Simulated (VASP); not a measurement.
# MoSeS in VASP: single point with r2SCAN

Aim: the single point of MoSeS with r2SCAN.

All numbers are computed with VASP 6.6.1; they aren't measurements. Logs are shortened: lines on timing, memory, paths and dates and some standing lists are left out, and cuts for length are marked.

## 1. The cell of the first run

The cell holds a sheet with vacuum, 3 atoms: a = 3.250 Å, b = 3.250 Å, c = 30.200 Å, α = 90.00°, β = 90.00°, γ = 120.00°.

## 2. Single point, r2SCAN

POSCAR reads:

```
MoSeS
1.0
    3.2497600239      0.0000000000      0.0000000000
   -1.6248800119      2.8143747369      0.0000000000
    0.0000000000      0.0000000000     30.1999999990
S Mo Se
1 1 1
Direct
    0.6666666667      0.3333333333      0.2318389757
    0.3333333333      0.6666666667      0.2821469163
    0.6666666667      0.3333333333      0.3380008630
```

INCAR.step1 reads:

```
SYSTEM = MoSeS
ALGO = Normal ; DIPOL = 0.5 0.5 0.284
EDIFF = 1E-5 ; ENCUT = 440
GGA = PE ; GGA_COMPAT = .FALSE.
IDIPOL = 3 ; ISMEAR = 0
LASPH = .TRUE. ; LCHARG = .FALSE.
LDIPOL = .TRUE. ; LREAL = .FALSE.
LWAVE = .TRUE. ; NBANDS = 20
NELM = 120 ; NELMDL = -8
PREC = Accurate ; SIGMA = 0.03
```

INCAR.step2 reads:

```
SYSTEM = MoSeS
ALGO = Normal ; DIPOL = 0.5 0.5 0.284
EDIFF = 1E-6 ; ENCUT = 440
GGA_COMPAT = .FALSE. ; IDIPOL = 3
ISIF = 2 ; ISMEAR = 0
ISTART = 1 ; LASPH = .TRUE.
LCHARG = .FALSE. ; LDIPOL = .TRUE.
LMIXTAU = .TRUE. ; LREAL = .FALSE.
LWAVE = .FALSE. ; METAGGA = R2SCAN
NBANDS = 20 ; NELM = 120
PREC = Accurate ; SIGMA = 0.03
```

KPOINTS reads:

```
k-points
0
G
  12 12 1
  0 0 0
```

Potentials or basis: VASP PAW PBE potentials, release 64 (S, Mo_sv, Se).

Run with:

```sh
cat potpaw_PBE.64/S/POTCAR potpaw_PBE.64/Mo_sv/POTCAR potpaw_PBE.64/Se/POTCAR > POTCAR
cp INCAR.step1 INCAR
mpirun -np 1 vasp_std > vasp.out
cp INCAR.step2 INCAR
mpirun -np 1 vasp_std > vasp.out
```

OUTCAR:

```text
SYSTEM = MoSeS
   EDIFF = 1E-6
   ENCUT = 440
   ISIF = 2
   ISMEAR = 0
   ISTART = 1
   LASPH = .TRUE.
   LREAL = .FALSE.
   METAGGA = R2SCAN
   NELM = 120
   PREC = Accurate

 ion  position               nearest neighbor table
   1  0.667  0.333  0.232-   2 2.41   2 2.41   2 2.41
   2  0.333  0.667  0.282-   1 2.41   1 2.41   1 2.41   3 2.52   3 2.52   3 2.52
   3  0.667  0.333  0.338-   2 2.52   2 2.52   2 2.52

  LATTYP: Found a hexagonal cell.
 ALAT       =     3.2497600239
 C/A-ratio  =     9.2929938755

  Lattice vectors:

 A1 = (   3.2497600239,   0.0000000000,   0.0000000000)
 A2 = (  -1.6248800119,   2.8143747369,   0.0000000000)
 A3 = (   0.0000000000,   0.0000000000,  30.1999999990)

Analysis of symmetry for initial positions (statically):
=====================================================================
 Subroutine PRICEL returns:
 Original cell was already a primitive cell.

 Routine SETGRP: Setting up the symmetry group for a
 hexagonal supercell.

 Subroutine GETGRP returns: Found  6 space group operations
 (whereof  6 operations were pure point group operations)
 out of a pool of 24 trial point group operations.

The static configuration has the point symmetry C_3v.

Analysis of symmetry for dynamics (positions and initial velocities):
=====================================================================
 Subroutine PRICEL returns:
 Original cell was already a primitive cell.

 Routine SETGRP: Setting up the symmetry group for a
 hexagonal supercell.

 Subroutine GETGRP returns: Found  6 space group operations
 (whereof  6 operations were pure point group operations)
 out of a pool of 24 trial point group operations.

The dynamic configuration has the point symmetry C_3v.

 Subroutine INISYM returns: Found  6 space group operations
 (whereof  6 operations are pure point group operations),
 and found     1 'primitive' translations

----------------------------------------------------------------------------------------

                                     Primitive cell

  volume of cell :     276.2105

  direct lattice vectors                    reciprocal lattice vectors
     3.249760024  0.000000000  0.000000000     0.307715029  0.177659355  0.000000000
    -1.624880012  2.814374737  0.000000000     0.000000000  0.355318710  0.000000000
     0.000000000  0.000000000 30.199999999     0.000000000  0.000000000  0.033112583

  length of vectors
     3.249760024  3.249760024 30.199999999     0.355318710  0.355318710  0.033112583

  position of ions in fractional coordinates (direct lattice)
     0.666666667  0.333333333  0.231838976
     0.333333333  0.666666667  0.282146916
     0.666666667  0.333333333  0.338000863

  ion indices of the primitive-cell ions
   primitive index   ion index
                 1           1
                 2           2
                 3           3

----------------------------------------------------------------------------------------

 KPOINTS: k-points

Automatic generation of k-mesh.
 Grid dimensions read from file:
 generate k-points for:   12   12    1

 Generating k-lattice:

  Cartesian coordinates                     Fractional coordinates (reciprocal lattice)
     0.025642919  0.014804946  0.000000000     0.083333333  0.000000000  0.000000000
     0.000000000  0.029609892  0.000000000     0.000000000  0.083333333  0.000000000
     0.000000000  0.000000000  0.033112583     0.000000000  0.000000000  1.000000000

  Length of vectors
     0.029609892  0.029609892  0.033112583

  Shift w.r.t. Gamma in fractional coordinates (k-lattice)
     0.000000000  0.000000000  0.000000000

 Subroutine IBZKPT returns following result:
 ===========================================

 Found     19 irreducible k-points:

 Following reciprocal coordinates:
            Coordinates               Weight
  0.000000  0.000000  0.000000      1.000000
  0.083333  0.000000  0.000000      6.000000
  0.166667  0.000000  0.000000      6.000000
  0.250000  0.000000  0.000000      6.000000
  0.333333  0.000000  0.000000      6.000000
  0.416667  0.000000  0.000000      6.000000
[... 11 lines left out ...]
  0.333333  0.250000  0.000000     12.000000
  0.333333  0.333333  0.000000      2.000000
   k-points           NKPTS =     19   k-points in BZ     NKDIM =     19   number of bands    NBANDS=     20
   number of dos      NEDOS =    301   number of ions     NIONS =      3
   total plane-waves  NPLWV = 120960
   dimension x,y,z NGX =    24 NGY =   24 NGZ =  210
   dimension x,y,z NGXF=    48 NGYF=   48 NGZF=  420
   ions per type =               1   1   1
   NGX,Y,Z   is equivalent  to a cutoff of  12.28, 12.28, 11.56 a.u.
   NGXF,Y,Z  is equivalent  to a cutoff of  24.56, 24.56, 23.12 a.u.
 SYSTEM =  MoSeS
   PREC   = accura    normal or accurate (medium, high low for compatibility)
   ISTART =      1    job   : 0-new  1-cont  2-samecut
   ICHARG =      0    charge: 1-file 2-atom 10-const
   ISPIN  =      1    spin polarized calculation?
   LNONCOLLINEAR =      F non collinear calculations
   LSORBIT =      F    spin-orbit coupling
   LASPH  =      T    aspherical Exc in radial PAW
   ENCUT  =  440.0 eV  32.34 Ry    5.69 a.u.   5.56  5.56 51.65*2*pi/ulx,y,z
   NELM   =    120;   NELMIN=  2; NELMDL=  0     # of ELM steps
   EDIFF  = 0.1E-05   stopping-criterion for ELM
   LREAL  =      F    real-space projection
   EDIFFG = 0.1E-04   stopping-criterion for IOM
   NSW    =      0    number of steps for IOM
   IBRION =     -1    ionic relax: 0-MD 1-quasi-New 2-CG
   NFREE  =      0    steps in history (QN), initial steepest desc. (CG)
   ISIF   =      2    stress and relaxation
   ISYM   =      2    0-nonsym 1-usesym 2-fastsym
   POTIM  = 0.5000    time-step for ionic-motion
   TEBEG  =    0.0;   TEEND  =   0.0 temperature during run
   PSTRESS=    0.0 pullay stress
   NELECT =      26.0000    total number of electrons
   NUPDOWN=      -1.0000    fix difference up-down
   EMIN   =  10.00;   EMAX   =-10.00  energy-range for DOS
   EFERMI =   0.00;   METHOD = LEGACY
   ISMEAR =     0;   SIGMA  =   0.03  broadening in eV -4-tet -1-fermi 0-gaus
   EFERMI_NEDOS =   21; number of points for ismear=-14 and -15
   IALGO  =     38    algorithm
   IMIX   =      4    mixing-type and parameters
     AMIX     =   0.40;   BMIX     =  1.00
     AMIX_MAG =   1.60;   BMIX_MAG =  1.00
  volume/ion in A,a.u.               =      92.07       621.32
  Fermi-wavevector in a.u.,A,eV,Ry     =   0.744708  1.407294  7.545651  0.554590
  Thomas-Fermi vector in A             =   1.840123
   LORBIT       =      0    0 simple, 1 ext, 2 COOP (PROOUT), +10 PAW based schemes
   METAGGA = R2SCAN    functional components
   LHFCALC =     F    Hartree Fock is set to
   AEXX    =    0.0000 exact exchange contribution
   IVDW    =     0    specifies the selected vdW correction
   LEPSILON=     F    determine dielectric tensor
   LRPA    =     F    only Hartree local field effects (RPA)
 non-spin polarized calculation
 Gauss-broadening in eV      SIGMA  =   0.03
  energy-cutoff  :      440.00
  volume of cell :      276.21
 maximum number of plane-waves:      5871
 NGX is ok and might be reduce to    24
   NGX = 11   NGY = 11   NGZ =103

 number of electron      26.0000002 magnetization

 dipolmoment           0.000000      0.000000     -0.036206 electrons x Angstroem

 Free energy of the ion-electron system (eV)
  ---------------------------------------------------
  ext. energy  EPLUGINS =         0.00000000
  ---------------------------------------------------
  free energy    TOTEN  =       -50.92070179 eV

  energy without entropy =      -50.92070179  energy(sigma->0) =      -50.92070179

 E-fermi :  -2.9819     XC(G=0):  -2.5951

 val. band max:       -3.3159497813   @ k =   0.0000   0.0000   0.0000
 cond. band min:      -1.7302157917   @ k =   0.3333   0.3333   0.0000
 fundamental gap:      1.5857339896
 Fermi energy:        -2.9819252239

 k-point     1 :       0.0000    0.0000    0.0000
  band No.  band energies     occupation
      1     -66.1404      2.00000
      2     -39.5578      2.00000
      3     -39.3732      2.00000
      4     -39.3732      2.00000
      5     -18.2188      2.00000
      6     -16.8529      2.00000
[... 12 lines left out ...]
     19       2.4640      0.00000
     20       2.7817      0.00000

 k-point     2 :       0.0833    0.0000    0.0000
  band No.  band energies     occupation
      1     -66.1383      2.00000
      2     -39.5532      2.00000
      3     -39.3955      2.00000
      4     -39.3783      2.00000
      5     -18.1165      2.00000
      6     -16.8057      2.00000
[... 12 lines left out ...]
     19       2.6120      0.00000
     20       2.9395      0.00000

 k-point     3 :       0.1667    0.0000    0.0000
  band No.  band energies     occupation
      1     -66.1325      2.00000
      2     -39.5407      2.00000
      3     -39.4558      2.00000
      4     -39.3921      2.00000
      5     -17.8245      2.00000
      6     -16.6719      2.00000
[... 12 lines left out ...]
     19       3.0135      0.00000
     20       3.3380      0.00000

 k-point     4 :       0.2500    0.0000    0.0000
  band No.  band energies     occupation
      1     -66.1245      2.00000
      2     -39.5373      2.00000
      3     -39.5236      2.00000
      4     -39.4108      2.00000
      5     -17.3890      2.00000
      6     -16.4763      2.00000
[... 314 lines left out ...]
 k-point    18 :       0.3333    0.2500    0.0000
  band No.  band energies     occupation
      1     -66.1057      2.00000
      2     -39.6418      2.00000
      3     -39.5417      2.00000
      4     -39.4829      2.00000
      5     -16.1210      2.00000
      6     -15.9083      2.00000
[... 12 lines left out ...]
     19       5.0203      0.00000
     20       6.2898      0.00000

 k-point    19 :       0.3333    0.3333    0.0000
  band No.  band energies     occupation
      1     -66.1046      2.00000
      2     -39.6184      2.00000
      3     -39.5787      2.00000
      4     -39.4806      2.00000
      5     -16.0403      2.00000
      6     -15.8669      2.00000
[... 12 lines left out ...]
     19       4.3740      0.00000
     20       6.6962      0.00000

------------------------ aborting loop because EDIFF is reached ----------------------------------------

 vacuum level on the upper side and lower side of the slab       (xc-potential included)        -0.356         0.345

  FORCE on cell =-STRESS in cart. coord.  units (eV):
  Direction    XX          YY          ZZ          XY          YZ          ZX
  --------------------------------------------------------------------------------------
  -------------------------------------------------------------------------------------
  Total        0.0314433      0.0314433      0.0348862      0.0000000      0.0000000     -0.0000000
  in kB        0.1823887      0.1823887      0.2023597      0.0000000      0.0000000     -0.0000000
  external PRESSURE =       0.1890457 kB  Pullay stress =       0.0000000 kB

 VOLUME and BASIS-vectors are now :
 -----------------------------------------------------------------------------
  energy-cutoff  :      440.00
  volume of cell :      276.21
      direct lattice vectors                 reciprocal lattice vectors
     3.249760024  0.000000000  0.000000000     0.307715029  0.177659355  0.000000000
    -1.624880012  2.814374737  0.000000000     0.000000000  0.355318710  0.000000000
     0.000000000  0.000000000 30.199999999     0.000000000  0.000000000  0.033112583

 POSITION                                       TOTAL-FORCE (eV/Angst)
 -----------------------------------------------------------------------------------
      1.62488      0.93812      7.00154         0.000000     -0.000000     -0.004598
     -0.00000      1.87625      8.52084        -0.000000      0.000000     -0.041845
      1.62488      0.93812     10.20763         0.000000     -0.000000      0.046443
 -----------------------------------------------------------------------------------
    total drift:                                0.000001     -0.000000      0.000052

  FREE ENERGIE OF THE ION-ELECTRON SYSTEM (eV)
  ---------------------------------------------------
  free  energy   TOTEN  =       -50.9207017913 eV

  energy  without entropy=      -50.9207017913  energy(sigma->0) =      -50.92070179

 vacuum level on the upper side and lower side of the slab         2.138         2.854
```

Wall time 8.9 min (1 thread of AMD EPYC 7R43 (Zen 3), shared host); peak memory 0.39 GiB.

What came out:

```yaml
Free_energy: -50.9207 eV
Largest_force: 0.046 eV/Å
Band_gap_on_the_k_mesh: 1.59 eV (least direct gap 1.65 eV)
```

Forces on the atoms (eV/Å):
```
S    0.000  0.000 -0.005
Mo   0.000  0.000 -0.042
Se   0.000  0.000  0.046
```

Caveat: the PAW data sets were made with another functional, which shifts forces and pressure a little.
